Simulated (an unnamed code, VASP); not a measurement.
## Pt in two plane-wave programs

Aim: how closely do two programs agree when they are given the same cell, functional and k mesh? Of the first pair: The structure shown is the end of the unnamed-code relaxation below.

Calculated with the unnamed code; plane waves, with VASP 6.6.1 beside it; PBEsol.

### Step 1. Starting point

The cell holds 5 atoms: 5 Pt. Cell: a = 2.699 Å, b = 2.699 Å, c = 39.480 Å, α = 90.0°, β = 90.0°, γ = 90.0°. It derives from Pt. Vacuum lies along c. The height across the vacuum is the one that the program set for its solve, not the one typed.

### Step 2. The unnamed code: relaxation, PBEsol

The unnamed code runs on its PAW soft_1 files.

This run makes the geometry at which the two programs are then compared.

File input.yaml:

```yaml
crystal:
  lattice:
    - [1.96, 1.96, 0.0]
    - [-1.96, 1.96, 0.0]
    - [0.0, 0.0, 20.84]
  atoms:
    - { symbol: Pt, position: [0.0, 0.0, 0.3119] }
    - { symbol: Pt, position: [0.5, 0.5, 0.40595] }
    - { symbol: Pt, position: [0.0, 0.0, 0.5] }
    - { symbol: Pt, position: [0.5, 0.5, 0.59405] }
    - { symbol: Pt, position: [0.0, 0.0, 0.6881] }
  periodic: [true, true, false]
kpoints:
  mp_grid: { grid: [12, 12, 1] }
hamiltonian:
  xc: pbesol
  pseudopotentials: { kind: paw, paw: { folder: soft_1 }, xc_functional: pbe }
scf:
  occupations: { method: gaussian, width: 0.1 }
output:
  forces: true
  stress: true
  eigenvalues: true
  write_density: true
  write_potential: true
  elf: true
  volumetric_format: npy
relax:
  adjacent_minimum: "off"
  f_tol: 0.005
  max_steps: 80
  cell: { stress_2d_tol: 0.02 }
```

The run is started by

```console
> dft run input.yaml --threads 4 --pin off --max-ram 16384MiB --backend cpu --events-out ev --progress --plain --runs-dir out
```

Numbers of over 12 decimals in the logs are rounded to 6 here.

The program printed:

```text
Warning: crystal.periodic: the lattice vector that does not repeat stood 0.000° off the slab's normal, 20.840 Å along it as the deck builds it. The run solves the slab on a vector along the normal, 39.480 Å long, with every atom where it was (on the deck's vector they left 13.00 Å outside them, and the widest stretch free of ions among them is 1.96 Å). A fractional position that the run reports is one of the run's ce [...]
crystal.periodic: the lattice vector that does not repeat stood 0.000° off the slab's normal, 20.840 Å along it as the deck builds it. The run solves the slab on a vector along the normal, 39.480 Å long, with every atom where it was (on the deck's vector they left 13.00 Å outside them, and the widest stretch free of ions among them is 1.96 Å). A fractional position that the run reports is one of the run's cell, which [...]
Engine: dft, aarch64-unknown-linux-gnu
Pseudopotentials: kind: paw
Pseudopotential: Pt, paw, valence charge 18, recommended cutoff 420 eV (normal), soft_1/Pt.paw
Functional definition: PBEsol
  exchange = pbesol_x
  correlation = pbesol_c
Crystal: 5 atoms, lattice volume = 303.333 Å³
Basis set: ecut = 420 eV, 6055 PW (Γ), exchange–correlation on 40×40×540 points (8 copies of the dense FFT grid, shifted against one another)
Bands: 54, of which v1, the nominal top of the filled ones, is band 45 counted from 1 (44 counted from 0)
Symmetry: 16 space group operations
Space group: P4/mmm (ITA 123), of the structure as read, at distance tolerance 6.7e-5 Å
k-points: 28 of 144
Non-local potential: Pt, projectors of the file, l = 0: 3, l = 1: 2, l = 2: 2, l = 3: 1
PAW form: soft (Blöchl's): semilocal exchange-correlation on the pseudo side does not see the compensation charge
PAW frozen core: Pt, regenerated for the run's functional, and the local potential with it (the file was generated under x = pbe(κ = 0.804, μ = 0.219515), c = pbe(β = 0.066725))
PAW one-centre angular grid: Pt, 590 points (default); XC on 64 Gauss nodes
Initial density: superposition of atomic densities (neutral atoms: chi_scale 0, normalization atom)
Initial wavefunctions: pseudopotential atomic-orbital guess
Functional: x = pbesol(κ = 0.804, μ = 0.123457), c = pbesol(β = 0.046)
SCF iter   1: F=—  HF=-61926.955373 eV  |F-HF|=—  |Δ(HF+E_count)|=         —  Δρ=4.95e-2  dr2=1.20e1  ethr=3.10e-3  ⟨swp⟩=16.2  Hψ=11119  notcnv=0  defer=10
preconditioner: auto → LDOS  [metal: Δε(μ)=0.031 eV  Ē_g=7.258 eV  σ=0.100 eV  W_gap=0.17  n_scr=28 (ndim 8)  ℏωp=15.1 eV  f_vac=0.708  D(μ)=7.12/eV (n_scr^D=24)  β→1.0]
SCF iter   2: F=—  HF=-61926.822224 eV  |F-HF|=—  |Δ(HF+E_count)|=   1.33e-1  Δρ=4.42e-2  dr2=6.16e0  ethr=3.10e-3  ⟨swp⟩=3.9  Hψ=4230  notcnv=0  defer=66
[...]
SCF iter   8: F=-61924.915898 eV  HF=-61924.915898 eV  |F-HF|=7.16e-9  |Δ(HF+E_count)|=   2.13e-8  Δρ=1.33e-8  dr2=7.08e-13  ethr=1.00e-12  ⟨swp⟩=16.9  Hψ=12166  notcnv=0
iter 9 met the thresholds in force, and the SCF goes on: an eigenvalue changes by 1.19 meV, over its tolerance of 1.01 meV (output.eigenvalues, Limitations)
SCF iter   9: F=-61924.915898 eV  HF=-61924.915898 eV  |F-HF|=1.83e-9  |Δ(HF+E_count)|=   5.52e-9  Δρ=1.46e-8  dr2=1.34e-12  ethr=1.00e-12  ⟨swp⟩=8.9  Hψ=8788  notcnv=0
Mixer restart at iter 9: flushing history
SCF iter  10: F=-61924.915898 eV  HF=-61924.915898 eV  |F-HF|=7.79e-10  |Δ(HF+E_count)|=   1.43e-9  Δρ=1.38e-7  dr2=6.22e-10  ethr=1.00e-12  ⟨swp⟩=1.0  Hψ=1508  notcnv=0  κ⁻¹=1.0e0(r=1)
SCF iter  11: F=-61924.915898 eV  HF=-61924.915898 eV  |F-HF|=6.40e-10  |Δ(HF+E_count)|=  8.00e-11  Δρ=2.79e-8  dr2=4.35e-12  ethr=1.00e-12  ⟨swp⟩=1.0  Hψ=1508  notcnv=0  κ⁻¹=1.8e-3(r=2)
SCF iter  12: F=-61924.915898 eV  HF=-61924.915898 eV  |F-HF|=2.62e-10  |Δ(HF+E_count)|=  5.09e-11  Δρ=7.41e-9  dr2=5.45e-13  ethr=1.00e-12  ⟨swp⟩=10.0  Hψ=8345  notcnv=0
SCF 8 converged in 12 iterations: F = -61924.915898 eV  dr2 = 5.45e-13
relax step   8: F+E_penalty+E_count = -61924.91589770 eV  Δ(F+E_penalty+E_count) = -1.242e-5 eV  max|allowed force component| = 9.490e-5 eV/Å  Δτ_max = 0.0000 Å  P = -0.001 N/m  Ω = 287.694 Å³  fix = [c, alpha, beta]  reactions: c +0.000 N/m  stress off target by 5.29e-4 N/m on what of the cell is left free  SCF on the basis re-selected at this cell (its energy is not comparable with the rows above)  (12 SCF iters)
basis re-selected at this cell: Δ(F+E_penalty+E_count) = -1.242e-5 eV, ΔP = -0.000 N/m vs the last step (what re-selecting the basis moved, of the pressure what is left beyond the Pulay correction that the steps carried, after the strain that the cell walked since its last selection, with what the two solves' SCF thresholds leave and, on support functions, any second-order correction that the steps lacked; it is no m [...]
WARN: The output density's exchange-correlation potential varies sharply where the density is thin. Do not read a vacuum level from v_tot or v_xc, or from such a field of the output density. On a cell that repeats whose density bears no net charge and no dipole along the vacuum's axis use v_es (v_loc + v_h of the components); under efield.dipole_correction with no amplitude use v_es + v_field, which holds any externa [...]
SCF converged after 12 iterations
an eigenvalue changed by more than its tolerance at an iteration that met the thresholds in force, so the SCF went on 2 times, its first undamped step at iteration 9: the last check found none over its tolerance
Free energy (F): -61924.915898 eV
Harris-Foulkes:  -61924.915898 eV  (|F-HF|=2.62e-10)
Internal energy: -61924.875809 eV  (E = F + TS)
E sigma→0 (E₀):  -61924.895853 eV
Entropy (-TS):   -0.040089 eV (-8.018 meV/atom)
Fermi energy:    -5.837176 eV
--- Per-component energies (eV) ---
  E_band       = -3258.703197
  E_kinetic    = 2985.230092
  E_local      = -667353.349355  (includes V_loc(G=0)·N_el)
  E_nonlocal   = 1036.933830
  E_hartree    = 331513.216476
  E_xc         = -1153.501853
  E_vxc        = -1352.343232  (∫ρ·V_xc dr)
  E_paw        = -46730.197336  (= ΣΔE_a)
  E_vpaw       = -1601.613513  (= ΣTr[D̂ρ^β])
  E_aug_tail   = 0.005734  (compensation charges beyond the density's cutoff)
  E_ewald      = 317775.351446
  E_core_change = 1.435156  (= ΣΔE_core)
  E_smearing   = -0.040089  (= −TS)
  E_closure    = 0.000000  (closes the sum)
  Σ components = -61924.915898   (vs F -61924.915898, Δ=0.00e0)
--- Forces (eV/Å), atoms counted from 1 ---
  atom   1  Pt     0.00000000     0.00000000     0.00007723
  atom   2  Pt     0.00000000    -0.00000000    -0.00009490
  atom   3  Pt    -0.00000000     0.00000000     0.00000000
  atom   4  Pt     0.00000000    -0.00000000     0.00009490
  atom   5  Pt     0.00000000     0.00000000    -0.00007723
  max |Σ_I F_I| component: 2.52e-29 eV/Å
--- 2D stress c σ (N/m, compression-positive) ---
       -0.000529       0.000000       0.000000
        0.000000      -0.000529       0.000000
        0.000000       0.000000       0.000000
  P = ½ c Tr σ = -0.0005 N/m
--- Band table (eV; the first three rows and the last of 28) ---
  k-point 0: bands = [... 41 lower, -6.6415, -6.1920, -6.1273, -6.1273, -5.6580, -5.5872, -5.4787, -5.4787, ... 5 higher]
  k-point 1: bands = [... 41 lower, -6.7203, -6.6000, -6.5942, -6.0806, -5.8657, -5.8532, -5.7298, -5.4270, ... 5 higher]
  k-point 2: bands = [... 41 lower, -7.0208, -6.9680, -6.6827, -6.1320, -6.0535, -5.6723, -5.6665, -5.4869, ... 5 higher]
  k-point 27: bands = [... 41 lower, -4.9881, -4.9871, -4.4217, -4.4217, -2.6327, -2.6327, -0.3631, -0.3631, ... 5 higher]
  ° read free of the cell's end (the report's vacuum.weakly_bound_levels)
--- Relaxed structure (6 steps of the walk, 5 accepted, 2 SCFs on fresh bases) ---
  F+E_penalty+E_count = -61924.91589770 eV   max|allowed force component| = 9.490e-5 eV/Å   (the final SCF, on the basis selected at the relaxed cell)
  cell:  # Å, volume = 287.6943 Å³
    - [1.908807, 1.908807, 0.0]
    - [-1.908807, 1.908807, 0.0]
    - [0.0, 0.0, 39.480016]
  atoms:
    - { symbol: Pt, position: [0, 0, 0.162467] }
    - { symbol: Pt, position: [0.5, 0.5, 0.212721] }
    - { symbol: Pt, position: [0, 0, 0.263931] }
    - { symbol: Pt, position: [0.5, 0.5, 0.315141] }
    - { symbol: Pt, position: [0, 0, 0.365395] }
```

The job ended after 97 s (4 threads of Arm Neoverse V1, shared host; peak memory 0.85 GiB).

The column dr2 measures how far the density is from self-consistency, as an energy; F and HF (Harris–Foulkes) agree once it is small.

### Step 3. VASP: single point, PBEsol, relaxed cell, pair 1

The same cell, functional, mesh and smearing now go to VASP, with its own data sets.

Lines of VASP's logs that name or quote its potential files are left out.

File INCAR:

```
SYSTEM = Pt
PREC = Accurate
ENCUT = 400
EDIFF = 1E-06
NELM = 120
ISMEAR = 0
SIGMA = 0.1
LREAL = .FALSE.
ALGO = Normal
GGA = PS
NBANDS = 31
LASPH = .TRUE.
LORBIT = 11
LWAVE = .FALSE.
LCHARG = .FALSE.
ISIF = 2
LDIPOL = .TRUE.
IDIPOL = 3
DIPOL = 0.5 0.5 0.264
LVHAR = .TRUE.
GGA_COMPAT = .FALSE.
NELMDL = -8
KPAR = 2
```

File POSCAR:

```
Pt
1.0
    1.9088069037      1.9088069037      0.0000000000
   -1.9088069037      1.9088069037      0.0000000000
    0.0000000000      0.0000000000     39.4800160000
Pt
5
Direct
    0.0000000000      0.0000000000      0.1624672204
    0.5000000000      0.5000000000      0.2127206986
    0.0000000000      0.0000000000      0.2639309974
    0.5000000000      0.5000000000      0.3151412962
    0.0000000000      0.0000000000      0.3653947744
```

File KPOINTS:

```
Automatic mesh
0
Gamma
12 12 1
0 0 0
```

The projector-augmented-wave data sets are Pt (PBE family, release 64).

The run is started by

```console
> mpirun -np 2 vasp_std
```

The program printed:

```text
[banner, memory and clock lines left out]
running    2 mpi-ranks, on    1 nodes
 distrk:  each k-point on    1 cores,    2 groups
 distr:  one band on    1 cores,    1 groups

 POSCAR found type information on POSCAR Pt
 POSCAR found :  1 types and       5 ions
|                                                                             |
|               ----> ADVICE to this user running VASP <----                  |
|                                                                             |
|     You enforced a specific xc type in the INCAR file but a different       |
|     [... a line on the potential file left out ...]
|     I HOPE YOU KNOW WHAT YOU ARE DOING!                                     |
|                                                                             |

 LDA part: xc-table for (Slater+PW92), standard interpolation
 POSCAR, INCAR and KPOINTS ok, starting setup
 FFT: planning ... GRIDC
 FFT: planning ... GRID_SOFT
 FFT: planning ... GRID
 WAVECAR not read
 entering main loop
       N       E                     dE             d eps       ncg     rms          rms(c)
DAV:   1     0.329833364360E+03    0.32983E+03   -0.17899E+04  1744   0.106E+03
DAV:   2    -0.118775642224E+02   -0.34171E+03   -0.32432E+03  2367   0.241E+02
DAV:   3    -0.342518411322E+02   -0.22374E+02   -0.20622E+02  2125   0.617E+01
DAV:   4    -0.350890977535E+02   -0.83726E+00   -0.77185E+00  2225   0.110E+01
DAV:   5    -0.351214420695E+02   -0.32344E-01   -0.31979E-01  2202   0.191E+00
DAV:   6    -0.351228318214E+02   -0.13898E-02   -0.13593E-02  2488   0.332E-01
DAV:   7    -0.351228535659E+02   -0.21745E-04   -0.21740E-04  2165   0.444E-02
DAV:   8    -0.351228546564E+02   -0.10906E-05   -0.10905E-05  1862   0.807E-03    0.281E+01
DAV:   9    -0.349938310325E+02    0.12902E+00   -0.13347E+01  1914   0.259E+01    0.234E+01
DAV:  10    -0.436328151112E+02   -0.86390E+01   -0.33572E+01  1940   0.605E+01    0.269E+01
DAV:  11    -0.369790616456E+02    0.66538E+01   -0.39430E+01  1966   0.309E+01    0.152E+01
DAV:  12    -0.330627267248E+02    0.39163E+01   -0.11106E+01  1899   0.278E+01    0.649E+00
DAV:  13    -0.328478502183E+02    0.21488E+00   -0.12464E+00  2028   0.870E+00    0.280E+00
DAV:  14    -0.328330846809E+02    0.14766E-01   -0.14849E-01  2003   0.375E+00    0.167E+00
[...]
DAV:  22    -0.328236550724E+02   -0.67926E-05   -0.12686E-06  1280   0.962E-03    0.120E-02
DAV:  23    -0.328236624358E+02   -0.73634E-05   -0.28929E-06  1432   0.145E-02    0.304E-03
DAV:  24    -0.328236721777E+02   -0.97419E-05   -0.62396E-07  1210   0.402E-03    0.582E-03
DAV:  25    -0.328236754038E+02   -0.32261E-05   -0.35921E-07  1176   0.494E-03    0.164E-03
DAV:  26    -0.328236822042E+02   -0.68005E-05   -0.30897E-07  1182   0.193E-03    0.219E-03
DAV:  27    -0.328236843316E+02   -0.21274E-05   -0.86363E-08  1169   0.211E-03    0.632E-04
DAV:  28    -0.328236861720E+02   -0.18403E-05   -0.58909E-08  1099   0.131E-03    0.111E-03
DAV:  29    -0.328236868425E+02   -0.67057E-06   -0.20643E-08  1162   0.108E-03
   1 F= -.32823687E+02 E0= -.32803586E+02  d E =-.402019E-01
```

OUTCAR, selected parts (step 3):

```text
ion  position               nearest neighbor table
   1  0.000  0.000  0.162-   2 2.75   2 2.75   2 2.75   2 2.75
   2  0.500  0.500  0.213-   1 2.75   1 2.75   1 2.75   1 2.75   3 2.78   3 2.78   3 2.78   3 2.78

  LATTYP: Found a simple tetragonal cell.
 ALAT       =     2.6994606112
 C/A-ratio  =    14.6251498676

 Subroutine GETGRP returns: Found 16 space group operations
 (whereof  8 operations were pure point group operations)

The static configuration has the point symmetry C_4v.
 The point group associated with its full space group is D_4h.

 Found     28 irreducible k-points:

   k-points           NKPTS =     28   k-points in BZ     NKDIM =     28   number of bands    NBANDS=     31

   dimension x,y,z NGX =    18 NGY =   18 NGZ =  270
   dimension x,y,z NGXF=    36 NGYF=   36 NGZF=  540

   ENCUT  =  400.0 eV  29.40 Ry    5.42 a.u.   4.40  4.40 64.38*2*pi/ulx,y,z

   NELECT =      50.0000    total number of electrons

 k-points in reciprocal lattice and weights: Automatic mesh
   0.00000000  0.00000000  0.00000000       0.007
   0.08333333  0.00000000  0.00000000       0.028
   0.16666667  0.00000000  0.00000000       0.028
   0.25000000  0.00000000  0.00000000       0.028
   0.33333333  0.00000000  0.00000000       0.028
   0.41666667  0.00000000  0.00000000       0.028
   0.50000000  0.00000000  0.00000000       0.014
   0.08333333  0.08333333  0.00000000       0.028
   0.16666667  0.08333333  0.00000000       0.056
[...]
0.50000000  0.41666667  0.00000000       0.028
   0.50000000  0.50000000  0.00000000       0.007

 dipolmoment           0.000000      0.000000     -0.000001 electrons x Angstroem

 average (electrostatic) potential at core
       1 -74.7694       2 -75.4306       3 -75.4766       4 -75.4306       5 -74.7694

 E-fermi :  -1.4179

 k-point     1 :       0.0000    0.0000    0.0000
  band No.  band energies     occupation
    ...
     21      -2.5962      2.00000
     22      -2.2191      2.00000
     23      -1.7738      2.00000
     24      -1.7061      1.99995
     25      -1.7061      1.99995
     26      -1.2437      0.01375
     27      -1.1721      0.00051
     28      -1.0602      0.00000
     29      -1.0602      0.00000
     30      -1.0292      0.00000
    ...

 k-point     2 :       0.0833    0.0000    0.0000
  band No.  band energies     occupation
    ...
     23      -2.1789      2.00000
     24      -2.1730      2.00000
     25      -1.6579      1.99931
     26      -1.4484      1.33431
     27      -1.4363      1.20529
     28      -1.3126      0.13638
     29      -1.0099      0.00000
     30      -0.2499      0.00000
     31       1.0162      0.00000

 k-point     3 :       0.1667    0.0000    0.0000
  band No.  band energies     occupation
    ...
     22      -2.5981      2.00000
     23      -2.5421      2.00000
     24      -2.2641      2.00000
     25      -1.7158      1.99997
     26      -1.6331      1.99767
     27      -1.2530      0.01971
     28      -1.2429      0.01336
     29      -1.0698      0.00000
     30       0.8266      0.00000
     31       2.4786      0.00000

  Total       -0.1811832     -0.1811832     -0.1527576      0.0000000      0.0000000      0.0000000
  in kB       -1.0090141     -1.0090141     -0.8507110      0.0000000      0.0000000      0.0000000
  external PRESSURE =      -0.9562464 kB  Pullay stress =       0.0000000 kB

  energy-cutoff  :      400.00
  volume of cell :      287.69
      direct lattice vectors                 reciprocal lattice vectors
     1.908806904  1.908806904  0.000000000     0.261943730  0.261943730  0.000000000
    -1.908806904  1.908806904  0.000000000    -0.261943730  0.261943730  0.000000000
     0.000000000  0.000000000 39.480016000     0.000000000  0.000000000  0.025329270

 POSITION                                       TOTAL-FORCE (eV/Angst)
 -----------------------------------------------------------------------------------
      0.00000      0.00000      6.41421        -0.000000     -0.000000      0.011162
      0.00000      1.90881      8.39822        -0.000000     -0.000000      0.000713
      0.00000      0.00000     10.42000         0.000000      0.000000      0.000000
      0.00000      1.90881     12.44178         0.000000      0.000000     -0.000713
      0.00000      0.00000     14.42579         0.000000      0.000000     -0.011162
 -----------------------------------------------------------------------------------
    total drift:                               -0.000000      0.000000     -0.000034

  FREE ENERGIE OF THE ION-ELECTRON SYSTEM (eV)
  ---------------------------------------------------
  free  energy   TOTEN  =       -32.8236868425 eV

  energy  without entropy=      -32.7834849544  energy(sigma->0) =      -32.80358590

 vacuum level on the upper side and lower side of the slab         4.422         4.422

 total charge
# of ion       s       p       d       tot
------------------------------------------
    1        0.646   0.462   8.045   9.153
    2        0.647   0.645   8.054   9.345
    3        0.647   0.646   8.051   9.345
    4        0.647   0.645   8.054   9.345
    5        0.646   0.462   8.045   9.153
--------------------------------------------------
tot          3.232   2.860  40.249  46.341

[... 3 further parts left out ...]
```

The run ends at a pressure of -0.10 GPa, with forces up to 0.011 eV/Å.

### Step 4. Differences

Known differences besides the potentials themselves: the unnamed code cuts the interaction across the vacuum, VASP repeats the sheet with a dipole correction (LDIPOL); the data sets hold 90 valence electrons in the unnamed code (on its PAW soft_1 files) and 50 in VASP; the cutoff is 420 eV in the unnamed code and 400 eV in VASP; the unnamed code makes its cores anew for this functional, VASP keeps those of its PBE data sets. Total energies have different zeros and are not compared.

The largest component of a force difference here is 11 meV/Å. Where the cell holds vacuum, a pressure given here is an average over it and none of the material.

[end of part 1 of 2]

[Lines on the potential files, build, host, timing and source positions are cut from VASP's logs without a mark.]

[Logs are printed without paths, hosts, clocks, repeated set-up lines and the standing remarks that a program may print on its own settings, such as how far it seeks lower states.]

[Hosts, paths, dates, database ids (printed as entryN), source tags and the programs' standing remarks are cut or masked in the printed files.]

[VASP runs that did not converge can be left out without a line of their own.]
